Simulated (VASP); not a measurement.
A 71-atom supercell of GaN (wurtzite) holds Si on the Ga site with a neighbouring N vacancy in charge state +0. It is relaxed twice, with the total moment held at 0 and at 2 μB. Computed with PBE GGA, VASP's PBE PAW potentials (set 64) (plane waves; VASP 6.6.1). Numerical set-up: PREC = Normal, LREAL = Auto, ISYM = 0, EDIFF = 1E-5, 400 eV cut-off, 1×1×1 Γ-centred mesh, Gaussian smearing of 0.050 eV, potentials Ga N Si.

The supercell is sampled at Γ alone, which is coarse: total energies, pressure and levels can be off, energies of defects by several tenths of an eV.

**Question.** Which spin state lies lower, and by how much?

**Answer.** The state with 0 μB lies lower, by 0.36 eV.

The cell is a supercell with a defect, built from GaN (wurtzite).
